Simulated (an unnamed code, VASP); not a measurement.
**AlCl in VASP and in the unnamed code**

```
CELL_PARAMETERS angstrom
0.00000 2.88612 2.88612
2.88612 0.00000 2.88612
2.88612 2.88612 0.00000
ATOMIC_POSITIONS crystal
Al 0.50000 0.50000 0.50000
Cl 0.00000 0.00000 0.00000
```

Change from the starting cell: volume scaled by 1.04.

Alike in both runs: task single point; functional PBE; k mesh 8 × 8 × 8; occupations fermi-dirac, width 0.05 eV; no spin polarisation.

|  | VASP | unnamed code |
| --- | --- | --- |
| version | VASP 6.6.1 | unnamed code |
| potentials or method | VASP PAW PBE potentials, release 64 (Al, Cl), cutoff 520 eV | all-electron LAPW, scalar-relativistic |

```csv
,VASP,unnamed code,unnamed code less VASP
gap on the k mesh at the Fermi level (eV),0.28,0.29,+0.005
least direct gap on the mesh (eV),0.28,0.29,+0.005
pressure (GPa),4.2,4.2,+0.01
```

The unnamed code ran all-electron here, so the differences hold the error of VASP's frozen core and of both bases.

How long it took:

- unnamed code: 2.6 s of wall time on 1 thread of an Arm Neoverse V2, started by `dft run input.yaml --threads 1 --pin off --max-ram 3072MiB --backend cpu --events-out ev --progress --plain --runs-dir out`.

Each run was timed once on a shared host, so it is rough. A run may also have computed things that aren't shown. The unnamed code was a development build.
